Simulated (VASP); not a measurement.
# TlAsI2 in VASP: notebook

TlAsI2 is run at these levels: PBE; tasks: single point.

Everything below comes from runs of VASP 6.6.1. Logs are shortened: lines on timing, memory, paths and dates and some standing lists are left out, and cuts for length are marked.

## 1. The cell of the first run

The cell holds a slab with vacuum, 4 atoms: a = 4.703 Å, b = 4.703 Å, c = 19.020 Å, α = 90.00°, β = 90.00°, γ = 120.00°.

## 2. Single point, PBE

Contents of INCAR:

```
SYSTEM = TlAsI2
PREC = Accurate
ENCUT = 520
EDIFF = 1E-6
ISMEAR = -1
SIGMA = 0.05
LREAL = .FALSE.
LASPH = .TRUE.
NELM = 80
ALGO = Normal
ISIF = 2
LWAVE = .FALSE.
LCHARG = .FALSE.
GGA = PE
NBANDS = 24
```

Contents of KPOINTS:

```
regular mesh
0
G
  6 6 1
  0 0 0
```

Contents of POSCAR:

```
TlAsI2
1.0
    4.7027176089      0.0000000000      0.0000000000
   -2.3513588045      4.0726729161      0.0000000000
    0.0000000000      0.0000000000     19.0200000000
Tl As I
1 1 2
Direct
    0.3333333333      0.6666666667      0.5179036053
    0.6666666667      0.3333333333      0.4761023039
    0.3333333333      0.6666666667      0.6646043853
    0.6666666667      0.3333333333      0.3413897054
```

Potentials or basis: VASP PAW PBE potentials, release 64 (Tl_d, As, I).

Started as:

```bash
> cat potpaw_PBE.64/Tl_d/POTCAR potpaw_PBE.64/As/POTCAR potpaw_PBE.64/I/POTCAR > POTCAR
> mpirun -np 1 vasp_std > vasp.out
```

OUTCAR:

```text
SYSTEM = TlAsI2
   PREC = Accurate
   ENCUT = 520
   EDIFF = 1E-6
   ISMEAR = -1
   LREAL = .FALSE.
   LASPH = .TRUE.
   NELM = 80
   ISIF = 2
   GGA = PE

 ion  position               nearest neighbor table
   1  0.333  0.667  0.518-   3 2.79   2 2.83   2 2.83   2 2.83
   2  0.667  0.333  0.476-   4 2.56   1 2.83   1 2.83   1 2.83
   3  0.333  0.667  0.665-   1 2.79
   4  0.667  0.333  0.341-   2 2.56

  LATTYP: Found a hexagonal cell.
 ALAT       =     4.7027176089
 C/A-ratio  =     4.0444699388

  Lattice vectors:

 A1 = (   4.7027176089,   0.0000000000,   0.0000000000)
 A2 = (  -2.3513588045,   4.0726729161,   0.0000000000)
 A3 = (   0.0000000000,   0.0000000000,  19.0200000000)

Analysis of symmetry for initial positions (statically):
=====================================================================
 Subroutine PRICEL returns:
 Original cell was already a primitive cell.

 Routine SETGRP: Setting up the symmetry group for a
 hexagonal supercell.

 Subroutine GETGRP returns: Found  6 space group operations
 (whereof  6 operations were pure point group operations)
 out of a pool of 24 trial point group operations.

The static configuration has the point symmetry C_3v.

Analysis of symmetry for dynamics (positions and initial velocities):
=====================================================================
 Subroutine PRICEL returns:
 Original cell was already a primitive cell.

 Routine SETGRP: Setting up the symmetry group for a
 hexagonal supercell.

 Subroutine GETGRP returns: Found  6 space group operations
 (whereof  6 operations were pure point group operations)
 out of a pool of 24 trial point group operations.

The dynamic configuration has the point symmetry C_3v.

 Subroutine INISYM returns: Found  6 space group operations
 (whereof  6 operations are pure point group operations),
 and found     1 'primitive' translations

----------------------------------------------------------------------------------------

                                     Primitive cell

  volume of cell :     364.2830

  direct lattice vectors                    reciprocal lattice vectors
     4.702717609  0.000000000  0.000000000     0.212643004  0.122769496  0.000000000
    -2.351358804  4.072672916  0.000000000     0.000000000  0.245538991  0.000000000
     0.000000000  0.000000000 19.020000000     0.000000000  0.000000000  0.052576236

  length of vectors
     4.702717609  4.702717609 19.020000000     0.245538991  0.245538991  0.052576236

  position of ions in fractional coordinates (direct lattice)
     0.333333333  0.666666667  0.517903605
     0.666666667  0.333333333  0.476102304
     0.333333333  0.666666667  0.664604385
     0.666666667  0.333333333  0.341389705

  ion indices of the primitive-cell ions
   primitive index   ion index
                 1           1
                 2           2
                 3           3
                 4           4

----------------------------------------------------------------------------------------

 KPOINTS: regular mesh

Automatic generation of k-mesh.
 Grid dimensions read from file:
 generate k-points for:    6    6    1

 Generating k-lattice:

  Cartesian coordinates                     Fractional coordinates (reciprocal lattice)
     0.035440501  0.020461583  0.000000000     0.166666667  0.000000000  0.000000000
     0.000000000  0.040923165  0.000000000     0.000000000  0.166666667  0.000000000
     0.000000000  0.000000000  0.052576236     0.000000000  0.000000000  1.000000000

  Length of vectors
     0.040923165  0.040923165  0.052576236

  Shift w.r.t. Gamma in fractional coordinates (k-lattice)
     0.000000000  0.000000000  0.000000000

 Subroutine IBZKPT returns following result:
 ===========================================

 Found      7 irreducible k-points:

 Following reciprocal coordinates:
            Coordinates               Weight
  0.000000  0.000000  0.000000      1.000000
  0.166667 -0.000000  0.000000      6.000000
  0.333333 -0.000000  0.000000      6.000000
  0.500000 -0.000000  0.000000      3.000000
  0.166667  0.166667  0.000000      6.000000
  0.333333  0.166667  0.000000     12.000000
  0.333333  0.333333  0.000000      2.000000
   k-points           NKPTS =      7   k-points in BZ     NKDIM =      7   number of bands    NBANDS=     24
   number of dos      NEDOS =    301   number of ions     NIONS =      4
   total plane-waves  NPLWV = 186624
   dimension x,y,z NGX =    36 NGY =   36 NGZ =  144
   dimension x,y,z NGXF=    72 NGYF=   72 NGZF=  288
   ions per type =               1   1   2
   NGX,Y,Z   is equivalent  to a cutoff of  12.73, 12.73, 12.59 a.u.
   NGXF,Y,Z  is equivalent  to a cutoff of  25.45, 25.45, 25.17 a.u.
 SYSTEM =  TlAsI2
   PREC   = accura    normal or accurate (medium, high low for compatibility)
   ISTART =      0    job   : 0-new  1-cont  2-samecut
   ICHARG =      2    charge: 1-file 2-atom 10-const
   ISPIN  =      1    spin polarized calculation?
   LNONCOLLINEAR =      F non collinear calculations
   LSORBIT =      F    spin-orbit coupling
   LASPH  =      T    aspherical Exc in radial PAW
   ENCUT  =  520.0 eV  38.22 Ry    6.18 a.u.   8.74  8.74 35.36*2*pi/ulx,y,z
   NELM   =     80;   NELMIN=  2; NELMDL= -5     # of ELM steps
   EDIFF  = 0.1E-05   stopping-criterion for ELM
   LREAL  =      F    real-space projection
   EDIFFG = 0.1E-04   stopping-criterion for IOM
   NSW    =      0    number of steps for IOM
   IBRION =     -1    ionic relax: 0-MD 1-quasi-New 2-CG
   NFREE  =      0    steps in history (QN), initial steepest desc. (CG)
   ISIF   =      2    stress and relaxation
   ISYM   =      2    0-nonsym 1-usesym 2-fastsym
   POTIM  = 0.5000    time-step for ionic-motion
   TEBEG  =    0.0;   TEEND  =   0.0 temperature during run
   PSTRESS=    0.0 pullay stress
   NELECT =      32.0000    total number of electrons
   NUPDOWN=      -1.0000    fix difference up-down
   EMIN   =  10.00;   EMAX   =-10.00  energy-range for DOS
   EFERMI =   0.00;   METHOD = LEGACY
   ISMEAR =    -1;   SIGMA  =   0.05  broadening in eV -4-tet -1-fermi 0-gaus
   EFERMI_NEDOS =   21; number of points for ismear=-14 and -15
   IALGO  =     38    algorithm
   IMIX   =      4    mixing-type and parameters
     AMIX     =   0.40;   BMIX     =  1.00
     AMIX_MAG =   1.60;   BMIX_MAG =  1.00
  volume/ion in A,a.u.               =      91.07       614.58
  Fermi-wavevector in a.u.,A,eV,Ry     =   0.727744  1.375236  7.205795  0.529611
  Thomas-Fermi vector in A             =   1.819044
   LORBIT       =      0    0 simple, 1 ext, 2 COOP (PROOUT), +10 PAW based schemes
   GGA     = PE    functional components
[... 5 lines left out ...]
 non-spin polarized calculation
  energy-cutoff  :      520.00
  volume of cell :      364.28
 maximum number of plane-waves:      9845
 NGX is ok and might be reduce to    36
   NGX = 17   NGY = 17   NGZ = 71

 number of electron      32.0000004 magnetization

 Free energy of the ion-electron system (eV)
  ---------------------------------------------------
  ext. energy  EPLUGINS =         0.00000000
  ---------------------------------------------------
  free energy    TOTEN  =       -10.12085820 eV

  energy without entropy =      -10.11322155  energy(sigma->0) =      -10.11703987

 E-fermi :  -2.0779     XC(G=0):  -4.0953

 val. band max:       -2.1173397907   @ k =   0.0000   0.0000   0.0000
 cond. band min:      -1.6084381962   @ k =   0.1667  -0.0000   0.0000
 fundamental gap:      0.5089015945
 Fermi energy:        -2.0779273751

 k-point     1 :       0.0000    0.0000    0.0000
  band No.  band energies     occupation
      1     -15.1415      2.00000
      2     -13.9684      2.00000
      3     -13.3395      2.00000
      4     -13.3395      2.00000
      5     -13.2403      2.00000
      6     -13.1874      2.00000
[... 16 lines left out ...]
     23       3.3450      0.00000
     24       3.6875      0.00000

 k-point     2 :       0.1667   -0.0000    0.0000
  band No.  band energies     occupation
      1     -15.1136      2.00000
      2     -13.9522      2.00000
      3     -13.4505      2.00000
      4     -13.3240      2.00000
      5     -13.1953      2.00000
      6     -13.1880      2.00000
[... 16 lines left out ...]
     23       3.6657      0.00000
     24       3.9828      0.00000

 k-point     3 :       0.3333   -0.0000    0.0000
  band No.  band energies     occupation
      1     -15.0585      2.00000
      2     -13.9185      2.00000
      3     -13.5339      2.00000
      4     -13.2938      2.00000
      5     -13.2054      2.00000
      6     -13.1881      2.00000
[... 16 lines left out ...]
     23       4.0002      0.00000
     24       4.2919      0.00000

 k-point     4 :       0.5000   -0.0000    0.0000
  band No.  band energies     occupation
      1     -15.0314      2.00000
      2     -13.9009      2.00000
      3     -13.5614      2.00000
      4     -13.2794      2.00000
      5     -13.2105      2.00000
      6     -13.1872      2.00000
[... 16 lines left out ...]
     23       4.2260      0.00000
     24       4.6333      0.00000

 k-point     5 :       0.1667    0.1667    0.0000
  band No.  band energies     occupation
      1     -15.0722      2.00000
      2     -13.9271      2.00000
      3     -13.5154      2.00000
      4     -13.3034      2.00000
      5     -13.2010      2.00000
      6     -13.1902      2.00000
[... 16 lines left out ...]
     23       4.0857      0.00000
     24       4.4314      0.00000

 k-point     6 :       0.3333    0.1667    0.0000
  band No.  band energies     occupation
      1     -15.0314      2.00000
      2     -13.9008      2.00000
      3     -13.5558      2.00000
      4     -13.2836      2.00000
      5     -13.2065      2.00000
      6     -13.1914      2.00000
[... 16 lines left out ...]
     23       4.4848      0.00000
     24       4.7929      0.00000

 k-point     7 :       0.3333    0.3333    0.0000
  band No.  band energies     occupation
      1     -15.0180      2.00000
      2     -13.8916      2.00000
      3     -13.5624      2.00000
      4     -13.2804      2.00000
      5     -13.2020      2.00000
      6     -13.1977      2.00000
[... 16 lines left out ...]
     23       4.7176      0.00000
     24       4.8235      0.00000

------------------------ aborting loop because EDIFF is reached ----------------------------------------

  FORCE on cell =-STRESS in cart. coord.  units (eV):
  Direction    XX          YY          ZZ          XY          YZ          ZX
  --------------------------------------------------------------------------------------
  -------------------------------------------------------------------------------------
  Total       -0.0315708     -0.0315708      0.0081779      0.0000000     -0.0000000      0.0000000
  in kB       -0.1388535     -0.1388535      0.0359678      0.0000000     -0.0000000      0.0000000
  external PRESSURE =      -0.0805798 kB  Pullay stress =       0.0000000 kB

 VOLUME and BASIS-vectors are now :
 -----------------------------------------------------------------------------
  energy-cutoff  :      520.00
  volume of cell :      364.28
      direct lattice vectors                 reciprocal lattice vectors
     4.702717609  0.000000000  0.000000000     0.212643004  0.122769496  0.000000000
    -2.351358804  4.072672916  0.000000000     0.000000000  0.245538991  0.000000000
     0.000000000  0.000000000 19.020000000     0.000000000  0.000000000  0.052576236

 POSITION                                       TOTAL-FORCE (eV/Angst)
 -----------------------------------------------------------------------------------
     -0.00000      2.71512      9.85053        -0.000000      0.000000      0.007102
      2.35136      1.35756      9.05547         0.000000     -0.000000      0.015105
     -0.00000      2.71512     12.64078         0.000000      0.000000     -0.003929
      2.35136      1.35756      6.49323         0.000000     -0.000000     -0.018277
 -----------------------------------------------------------------------------------
    total drift:                                0.000000     -0.000000     -0.000358

  FREE ENERGIE OF THE ION-ELECTRON SYSTEM (eV)
  ---------------------------------------------------
  free  energy   TOTEN  =       -10.1208581951 eV

  energy  without entropy=      -10.1132215478  energy(sigma->0) =      -10.11703987
```

It took 3.2 min on 1 thread of AMD EPYC 7R13 (Zen 3), shared host; peak memory 0.44 GiB.

What came out:

```yaml
Free_energy: -10.1209 eV
Largest_force: 0.018 eV/Å
Band_gap_on_the_k_mesh: zero (filled and empty bands touch)
```

Forces in eV/Å, atoms in the order of the input:
```
Tl   0.000  0.000  0.007
As   0.000  0.000  0.015
I    0.000  0.000 -0.004
I    0.000  0.000 -0.018
```

Caveat: spin-orbit coupling is left out, which moves the levels of the heavy elements.

## 3. Single point, PBE

This run uses another cell than the first one, of 91.31 Å³/atom, 1.003 times its volume.

Contents of INCAR:

```
ALGO = Normal ; EDIFF = 1E-6
ENCUT = 520 ; GGA = PE
ISIF = 2 ; ISMEAR = -1
LASPH = True ; LCHARG = False
LREAL = False ; LWAVE = False
NBANDS = 24 ; NELM = 80
PREC = Accurate ; SIGMA = 0.05
```

Contents of KPOINTS:

```
k-points
0
Gamma
  6 6 1
```

Contents of POSCAR:

```
TlAsI2
1.0
    4.7089840941      0.0000000000      0.0000000000
   -2.3544920471      4.0780998515      0.0000000000
    0.0000000000      0.0000000000     19.0200000000
Tl As I
1 1 2
Direct
    0.3333333333      0.6666666667      0.5171893313
    0.6666666667      0.3333333333      0.4764418255
    0.3333333333      0.6666666667      0.6646543712
    0.6666666667      0.3333333333      0.3417144720
```

Potentials or basis: VASP PAW PBE potentials, release 64 (Tl_d, As, I).

Started as:

```bash
> cat potpaw_PBE.64/Tl_d/POTCAR potpaw_PBE.64/As/POTCAR potpaw_PBE.64/I/POTCAR > POTCAR
> mpirun -np 1 vasp_std > vasp.out
```

Wall time 2.9 min (1 thread of AMD EPYC 7R13 (Zen 3), shared host); peak memory 0.44 GiB.

It converged, with:

```yaml
Free_energy: -10.1198 eV
Largest_force: 0.124 eV/Å
Band_gap_on_the_k_mesh: zero (filled and empty bands touch)
```

Forces in eV/Å, atoms in the order of the input:
```
Tl   0.000  0.000  0.124
As   0.000  0.000 -0.005
I    0.000  0.000 -0.086
I    0.000  0.000 -0.033
```

Levels at points of the mesh, in eV from the Fermi level:
```csv
k point,band 13,band 14,band 15,band 16,band 17,band 18,band 19,band 20
"(0.00, 0.00, 0.00)",-0.86,-0.51,-0.51,-0.04,-0.04,1.67,4.05,4.05
"(0.50, 0.00, 0.00)",-1.53,-1.34,-1.02,-0.35,0.84,2.07,3.57,5.52
```

Caveat: spin-orbit coupling is left out, which moves the levels of the heavy elements.
